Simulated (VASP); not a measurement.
Calculation: PBE GGA, VASP's PBE PAW potentials (set 64) (plane waves; VASP 6.6.1).

A VASP calculation is set up with these files.

**POSCAR**
```
Ge(100) bare
1
    8.1458700000     0.0000000000     0.0000000000
    0.0000000000     8.1458700000     0.0000000000
    0.0000000000     0.0000000000    26.3500000000
Ge H
32 8
Direct
  0.0000000000   0.0004005736   0.3217066490
  0.2500000000   0.0000000000   0.3748133227
  0.2506943487   0.2488234282   0.4297510705
  0.0000000000   0.2474798245   0.4845152066
  0.0000000000   0.9979749304   0.5420711282
  0.2500000000   0.0000000000   0.5987171809
  0.2331298299   0.2549437794   0.6528182838
  0.0000000000   0.3306729070   0.7152250367
  0.0000000000   0.5002621102   0.3218851845
  0.2500000000   0.5000000000   0.3752991316
  0.2493056513   0.7511765718   0.4297510705
  0.0000000000   0.7485341532   0.4850797535
  0.0000000000   0.4967480309   0.5389487283
  0.2500000000   0.5000000000   0.5940365542
  0.2668701701   0.7450562206   0.6528182838
  0.0000000000   0.6346326781   0.6830381477
  0.5000000000   0.9995994264   0.3217066490
  0.7500000000   0.0000000000   0.3748133227
  0.7493056513   0.2488234282   0.4297510705
  0.5000000000   0.2514658468   0.4850797535
  0.5000000000   0.0020250696   0.5420711282
  0.7500000000   0.0000000000   0.5987171809
  0.7668701701   0.2549437794   0.6528182838
  0.5000000000   0.3653673219   0.6830381477
  0.5000000000   0.4997378898   0.3218851845
  0.7500000000   0.5000000000   0.3752991316
  0.7506943487   0.7511765718   0.4297510705
  0.5000000000   0.7525201755   0.4845152066
  0.5000000000   0.5032519691   0.5389487283
  0.7500000000   0.5000000000   0.5940365542
  0.7331298299   0.7450562206   0.6528182838
  0.5000000000   0.6693270930   0.7152250367
  0.0000000000   0.1511192208   0.2852680527
  0.0000000000   0.8490904224   0.2853642489
  0.0000000000   0.6510905148   0.2853807473
  0.0000000000   0.3491698742   0.2854482185
  0.5000000000   0.1509095776   0.2853642489
  0.5000000000   0.8488807792   0.2852680527
  0.5000000000   0.6508301258   0.2854482185
  0.5000000000   0.3489094852   0.2853807473
```

**KPOINTS**
```
Automatic mesh
0
Gamma
4 4 1
0 0 0
```

INCAR:
```
SYSTEM = Ge(100) bare
PREC = Normal
ENCUT = 450
EDIFF = 1E-6
NELM = 100
ALGO = Normal
LREAL = Auto
LASPH = .TRUE.
ISMEAR = 0
SIGMA = 0.05
GGA = PE
LMAXMIX = 4
LWAVE = .FALSE.
LCHARG = .FALSE.
NELMIN = 4
LDIPOL = .TRUE.
IDIPOL = 3
DIPOL = 0.5 0.5 0.5
SYMPREC = 1E-4
LVHAR = .TRUE.
LORBIT = 11
```

POTCAR, in this order: Ge H (PBE.64 set). Program: vasp_std. Read from the step before: WAVECAR.

The resulting files:

### OSZICAR
```
       N       E                     dE             d eps       ncg     rms          rms(c)
DAV:   1    -0.164831447055E+03   -0.16483E+03   -0.75503E-06  1658   0.123E-02    0.272E-03
DAV:   2    -0.164831446237E+03    0.81852E-06   -0.11713E-05  1716   0.202E-02    0.248E-03
DAV:   3    -0.164831444991E+03    0.12453E-05   -0.21614E-06  1507   0.894E-03    0.341E-04
DAV:   4    -0.164831445003E+03   -0.11898E-07   -0.28365E-07  1155   0.124E-03
   1 F= -.16483145E+03 E0= -.16482962E+03  d E =-.364704E-02
```

**OUTCAR**
```
------------------------ aborting loop because EDIFF is reached ----------------------------------------
  FORCE on cell =-STRESS in cart. coord.  units (eV):
  Direction    XX          YY          ZZ          XY          YZ          ZX
  --------------------------------------------------------------------------------------
  Total       -0.5201722      5.0596041     -2.0787061      0.0000000      0.0000000      0.0000000
  in kB       -0.4766528      4.6363002     -1.9047944      0.0000000      0.0000000      0.0000000
  external PRESSURE =       0.7516177 kB  Pullay stress =       0.0000000 kB
  volume of cell :     1748.46
      direct lattice vectors                 reciprocal lattice vectors
     8.145870000  0.000000000  0.000000000     0.122761596  0.000000000  0.000000000
     0.000000000  8.145870000  0.000000000     0.000000000  0.122761596  0.000000000
     0.000000000  0.000000000 26.350000000     0.000000000  0.000000000  0.037950664
 POSITION                                       TOTAL-FORCE (eV/Angst)
 -----------------------------------------------------------------------------------
      0.00000      0.00326      8.47697        -0.000000      0.017070     -0.188012
      2.03647      0.00000      9.87633        -0.000000     -0.000000      0.015339
      2.04212      2.02688     11.32394        -0.008493     -0.014443      0.027631
      0.00000      2.01594     12.76698        -0.000000     -0.112729      0.133650
      0.00000      8.12937     14.28357        -0.000000     -0.010671     -0.029824
      2.03647      0.00000     15.77620        -0.000000     -0.000000     -0.069784
      1.89905      2.07674     17.20176        -0.082477      0.040121      0.097315
      0.00000      2.69362     18.84618        -0.000000      0.030653     -0.025715
      0.00000      4.07507      8.48167        -0.000000     -0.025418     -0.153194
      2.03647      4.07294      9.88913        -0.000000     -0.000000      0.049012
      2.03081      6.11899     11.32394         0.008493      0.014443      0.027631
      0.00000      6.09746     12.78185        -0.000000      0.082750      0.066069
      0.00000      4.04644     14.20130        -0.000000     -0.063954     -0.097792
      2.03647      4.07294     15.65286        -0.000000     -0.000000     -0.235769
      2.17389      6.06913     17.20176         0.082477     -0.040121      0.097315
      0.00000      5.16964     17.99806        -0.000000     -0.148035     -0.074006
      4.07294      8.14261      8.47697        -0.000000     -0.017070     -0.188012
      6.10940      0.00000      9.87633        -0.000000     -0.000000      0.015339
      6.10375      2.02688     11.32394         0.008493     -0.014443      0.027631
      4.07294      2.04841     12.78185        -0.000000     -0.082750      0.066069
      4.07294      0.01650     14.28357        -0.000000      0.010671     -0.029824
      6.10940      0.00000     15.77620        -0.000000     -0.000000     -0.069784
      6.24682      2.07674     17.20176         0.082477      0.040121      0.097315
      4.07294      2.97623     17.99806        -0.000000      0.148035     -0.074006
      4.07294      4.07080      8.48167        -0.000000      0.025418     -0.153194
      6.10940      4.07294      9.88913         0.000000     -0.000000      0.049012
      6.11506      6.11899     11.32394        -0.008493      0.014443      0.027631
      4.07294      6.12993     12.76698        -0.000000      0.112729      0.133650
      4.07294      4.09943     14.20130        -0.000000      0.063954     -0.097792
      6.10940      4.07294     15.65286         0.000000     -0.000000     -0.235769
      5.97198      6.06913     17.20176        -0.082477     -0.040121      0.097315
      4.07294      5.45225     18.84618        -0.000000     -0.030653     -0.025715
      0.00000      1.23100      7.51681        -0.000000     -0.073245      0.070831
      0.00000      6.91658      7.51935        -0.000000      0.095204      0.092121
      0.00000      5.30370      7.51978        -0.000000     -0.083689      0.096567
      0.00000      2.84429      7.52156        -0.000000      0.094355      0.100613
      4.07294      1.22929      7.51935        -0.000000     -0.095204      0.092121
      4.07294      6.91487      7.51681        -0.000000      0.073245      0.070831
      4.07294      5.30158      7.52156        -0.000000     -0.094355      0.100613
      4.07294      2.84217      7.51978        -0.000000      0.083689      0.096567
 -----------------------------------------------------------------------------------
    total drift:                                0.000000      0.000000     -0.151468
  FREE ENERGIE OF THE ION-ELECTRON SYSTEM (eV)
  ---------------------------------------------------
  free  energy   TOTEN  =      -164.8314450032 eV

  energy  without entropy=     -164.8277979584  energy(sigma->0) =     -164.82962148

 total charge

# of ion       s       p       d       tot
------------------------------------------
    1        1.103   1.360   0.080   2.542
    2        1.123   1.239   0.054   2.416
    3        1.131   1.206   0.054   2.392
    4        1.134   1.197   0.053   2.384
    5        1.139   1.168   0.050   2.358
    6        1.140   1.159   0.052   2.351
    7        1.151   1.162   0.051   2.364
    8        1.255   0.959   0.034   2.248
    9        1.103   1.356   0.080   2.539
   10        1.123   1.232   0.053   2.408
   11        1.131   1.206   0.054   2.392
   12        1.135   1.195   0.053   2.383
   13        1.140   1.201   0.055   2.396
   14        1.147   1.175   0.058   2.380
   15        1.151   1.162   0.051   2.364
   16        1.205   1.036   0.040   2.281
   17        1.103   1.360   0.080   2.542
   18        1.123   1.239   0.054   2.416
   19        1.131   1.206   0.054   2.392
   20        1.135   1.195   0.053   2.383
   21        1.139   1.168   0.050   2.358
   22        1.140   1.159   0.052   2.351
   23        1.151   1.162   0.051   2.364
   24        1.205   1.036   0.040   2.281
   25        1.103   1.356   0.080   2.539
   26        1.123   1.232   0.053   2.408
   27        1.131   1.206   0.054   2.392
   28        1.134   1.197   0.053   2.384
   29        1.140   1.201   0.055   2.396
   30        1.147   1.175   0.058   2.380
   31        1.151   1.162   0.051   2.364
   32        1.255   0.959   0.034   2.248
   33        0.535   0.014   0.000   0.548
   34        0.534   0.013   0.000   0.547
   35        0.534   0.014   0.000   0.547
   36        0.534   0.013   0.000   0.547
   37        0.534   0.013   0.000   0.547
   38        0.535   0.014   0.000   0.548
   39        0.534   0.013   0.000   0.547
   40        0.534   0.014   0.000   0.547
--------------------------------------------------
tot         40.895  38.132   1.748  80.775
```
(Selected blocks of OUTCAR.)

This is a single-point run, converged electronically, on a geometry that is not fully relaxed: forces reach 0.24 eV/Å.

The cell is a thin slab with vacuum, built from Ge (diamond).
